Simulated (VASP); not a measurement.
Method: PBE GGA, VASP's PBE PAW potentials (set 64) (plane waves; VASP 6.6.1).

Input for VASP

File POSCAR:
```
LiCl
1
    0.0000000000     2.5700000000     2.5700000000
    2.5700000000     0.0000000000     2.5700000000
    2.5700000000     2.5700000000     0.0000000000
Li Cl
1 1
Direct
  0.0000000000   0.0000000000   0.0000000000
  0.5000000000   0.5000000000   0.5000000000
```

INCAR:
```
ALGO = Exact
EDIFF = 1E-8
ENCUT = 500
GGA = PE
ISMEAR = 0
LASPH = .TRUE.
LCHARG = .FALSE.
LOPTICS = .TRUE.
LREAL = .FALSE.
LWAVE = .TRUE.
NBANDS = 120
NELM = 1
PREC = Normal
SIGMA = 0.01
SYSTEM = LiCl
```

**KPOINTS**
```
K-points
0
G
 6 6 6
0 0 0
```

POTCAR, in this order: Li_sv_GW Cl_GW (PBE.64 set). Program: vasp_std. Read from the step before: WAVECAR.

The run wrote:

File OSZICAR:
```
       N       E                     dE             d eps       ncg     rms          rms(c)
DIA:   1    -0.916190824181E+01   -0.91619E+01    0.00000E+00     0   0.000E+00
   1 F= -.91619082E+01 E0= -.91619082E+01  d E =0.000000E+00
 imaginary and real dielectric function
```

**OUTCAR**
```


 plasma frequency squared (from intraband transitions) (eV^2)
  --------------------------------------------------------------------------------------
       0.000       0.000       0.000
       0.000       0.000       0.000
       0.000       0.000       0.000

 plasma frequency squared (from interband transitions, int dw w eps(2)(w)) (eV^2)
  --------------------------------------------------------------------------------------
     364.877       0.000       0.000      -0.000       0.000      -0.000
       0.000       0.000     364.877       0.000      -0.000       0.000
       0.000       0.000      -0.000      -0.000     364.877       0.000
```
(Selected blocks of OUTCAR.)

OUTCAR:
```
 val. band max:        0.0550401979   @ k =   0.0000   0.0000   0.0000

 cond. band min:       6.3457669408   @ k =   0.0000   0.0000   0.0000



 k-point     1 :       0.0000    0.0000    0.0000
  band No.  band energies     occupation
      1     -43.4585      2.00000
      2     -13.3228      2.00000
      3       0.0550      2.00000
      4       0.0550      2.00000
      5       0.0550      2.00000
      6       6.3458      0.00000
      7      11.8442      0.00000
      8      11.8442      0.00000
      9      11.8442      0.00000
     10      14.3764      0.00000
     11      14.3764      0.00000
     12      14.5483      0.00000
     13      14.5483      0.00000
     14      14.5485      0.00000
     15      16.5571      0.00000
     16      26.8136      0.00000
     17      29.7997      0.00000
     18      29.7997      0.00000
     19      29.7997      0.00000
     20      32.7914      0.00000
     21      32.7914      0.00000
     22      32.7914      0.00000
     23      34.0927      0.00000
     24      34.0927      0.00000
     25      39.8750      0.00000
     26      39.8750      0.00000
     27      39.8750      0.00000
     28      43.6231      0.00000
     29      43.6231      0.00000
     30      43.6231      0.00000
     31      44.8819      0.00000
     32      44.8819      0.00000
     33      45.4368      0.00000
     34      49.0788      0.00000
     35      49.0788      0.00000
     36      49.0788      0.00000
     37      54.8906      0.00000
     38      54.8906      0.00000
     39      54.8906      0.00000
     40      55.8419      0.00000
     41      57.0316      0.00000
     42      57.0318      0.00000
     43      57.0318      0.00000
     44      58.0267      0.00000
     45      58.0267      0.00000
     46      58.0267      0.00000
     47      60.2117      0.00000
     48      60.2117      0.00000
     49      60.2117      0.00000
     50      61.4726      0.00000
     51      61.4726      0.00000
     52      61.6686      0.00000
...
```

This step diagonalises the Hamiltonian once, starting from the orbitals read, to get the empty bands. It is not a self-consistent run of its own, so the energy in OSZICAR should not be used as the total energy of LiCl.

The compound is LiCl in the rock salt structure. The cell was not relaxed at this level.
